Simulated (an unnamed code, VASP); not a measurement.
## Two plane-wave programs on Hf2CO2

INCAR

```
SYSTEM = Hf2CO2
PREC = Accurate ; ENCUT = 520
EDIFF = 1E-6 ; ISMEAR = 0
SIGMA = 0.04 ; LREAL = .False.
LASPH = .True. ; NELM = 100
ALGO = Fast ; ISIF = 2
LWAVE = .False. ; LCHARG = .False.
LDIPOL = .True. ; IDIPOL = 3
DIPOL = 0.5 0.5 0.626 ; GGA = PS
IVDW = 13 ; NBANDS = 26
```

Contents of KPOINTS:

```
Automatic mesh
0
Gamma
  12 12 1
  0 0 0
```

Contents of POSCAR:

```
Hf2CO2
1.0
    3.2130557320      0.0000000000      0.0000000000
   -1.6065278660      2.7825878877      0.0000000000
    0.0000000000      0.0000000000     25.9800000000
O Hf C
2 2 1
Direct
    0.6666666667      0.3333333333      0.5371475462
    0.3333333333      0.6666666667      0.7149593304
    0.3333333333      0.6666666667      0.5733160473
    0.6666666667      0.3333333333      0.6787282338
    0.0000000000      0.0000000000      0.6260028086
```

Input for the unnamed code:

```yaml
crystal:
  lattice:
    - [3.213055732, 0.0, 0.0]
    - [-1.606527866, 2.7825878877, 0.0]
    - [0.0, 0.0, 25.98]
  atoms:
    - { symbol: O, position: [0.6666666667, 0.3333333333, 0.5371475462] }
    - { symbol: Hf, position: [0.3333333333, 0.6666666667, 0.5733160473] }
    - { symbol: C, position: [0.0, 0.0, 0.6260028086] }
    - { symbol: Hf, position: [0.6666666667, 0.3333333333, 0.6787282338] }
    - { symbol: O, position: [0.3333333333, 0.6666666667, 0.7149593304] }
basis:
  ecutwfc: 420
kpoints:
  mp_grid: { grid: [12, 12, 1] }
hamiltonian:
  xc: pbesol
  dispersion: d4
  pseudopotentials: { kind: paw, paw: { folder: soft_1 } }
scf:
  occupations: { method: gaussian, width: 0.04 }
  n_extra_bands: 7
  max_iter: 160
output:
  forces: true
  eigenvalues: true
  write_density: true
  write_potential: true
  elf: true
  volumetric_format: npy
efield:
  axis: 3
  dipole_correction: true
```

Alike in both runs: task single point; functional PBEsol; dispersion D4; k mesh 12 × 12 × 1; occupations gaussian, width 0.04 eV; no spin polarisation.

|  | VASP | unnamed code |
| --- | --- | --- |
| version | VASP 6.6.1 | unnamed code |
| potentials or method | VASP PAW PBE potentials, release 64 (O, Hf_pv, C) | scalar-relativistic, plane waves, PAW |
| plane-wave cutoff (eV) | 520 | 420 |
| valence electrons in the cell | 36 | 68 |

|  | VASP | unnamed code | unnamed code less VASP |
| --- | --- | --- | --- |
| gap on the k mesh at the Fermi level (eV) | 0.89 | 0.85 | -0.041 |
| least direct gap on the mesh (eV) | 2.01 | 1.99 | -0.015 |
| rms of the force components (eV/Å) | 0.073 | 0.008 | -0.0649 |

The two sets of potentials don't hold the same shells in valence. The unnamed code warned: «pseudo_functional_mismatch».

Caveats: the PAW data sets were made with another functional, which shifts forces and pressure a little (VASP); spin-orbit coupling is left out, which moves the levels of the heavy elements.

How long it took:

- unnamed code: 9.9 s of wall time on 2 threads of an Intel Xeon 6975P-C (Granite Rapids), started by `dft run input.yaml --threads 2 --pin off --max-ram 5120MiB --backend cpu --events-out ev --progress --plain --runs-dir out`.

Each time is that of a single run on a host shared with other jobs, which can slow it. A time includes anything else that the run computed. The unnamed code was a development build.
